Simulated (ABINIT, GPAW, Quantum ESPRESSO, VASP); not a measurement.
# Code comparison for Te2Au (C2/m, 3 atoms in the cell)

Self-consistent single point.

```
CELL_PARAMETERS angstrom
      3.62209    -2.10455     0.00000
      3.62209     2.10455     0.00000
     -0.01077     0.00000     5.19449
ATOMIC_POSITIONS crystal
  Te 0.31867 0.31867 0.28912
  Te 0.68133 0.68133 0.71088
  Au 0.00000 0.00000 0.00000
```

Shared settings, as Quantum ESPRESSO writes them: occupations = smearing; smearing = gaussian; degauss = 0.0073499 Ry; K_POINTS = automatic 5 5 4 0 0 0. Potentials and cutoffs stand in the table.

| code | model | pressure (GPa) | largest force (eV/Å) | cutoff |
|---|---|---|---|---|
| GPAW | PBEsol, GPAW PAW datasets PBEsol (made by gpaw-setup) | -2.65 | 0.051 | 600 eV |
| Quantum ESPRESSO | PBEsol, GBRV 1.5 ultrasoft (PBESOL) pseudopotentials | -2.22 | 0.115 | 40 Ry |
| ABINIT | PBEsol, norm-conserving pseudopotentials (PseudoDojo nc-sr-04 PBEsol standard) | -2.59 | 0.014 | 41 Ha |
| VASP | PBEsol, VASP's PBE PAW potentials (set 64) | -2.67 | 0.018 | 300 eV |

Spin-orbit coupling is off in all four runs.

The spread over the programs that give each value: pressure within 0.45 GPa; largest force within 0.101 eV/Å.

In the force vectors, Quantum ESPRESSO (by 0.082) lies more than 0.08 eV/Å from the median of the plane-wave programs.

On the base mesh (7 7 5 0 0 0) the same programs gave: ABINIT pressure -2.73 GPa; Quantum ESPRESSO pressure -2.37 GPa; GPAW pressure -2.80 GPa; VASP pressure -2.82 GPa. The largest force there is 0.096 eV/Å in ABINIT, 0.101 eV/Å in Quantum ESPRESSO and 0.095 eV/Å in VASP, so the forces in the table are not converged with the k-mesh. The near-equal sizes there hide a difference in direction: the force on the first Te atom is (0.100, 0, 0.013) eV/Å in Quantum ESPRESSO, but (0.059, 0, -0.075) in ABINIT and (0.061, 0, -0.072) in VASP. Quantum ESPRESSO's departure from the others is thus not an effect of the coarse mesh alone.

VASP's run is marked for a possible Pulay error in its stress at this cutoff; no cutoff test was made.

The starting cell comes from a database of computed structures (which also holds hypothetical and non-ambient phases and stackings), without a prior relaxation at this level.

Left out of this page: unnamed code, Elk, FLEUR and SIESTA (not drawn, or without a comparable value); CP2K (on another mesh).
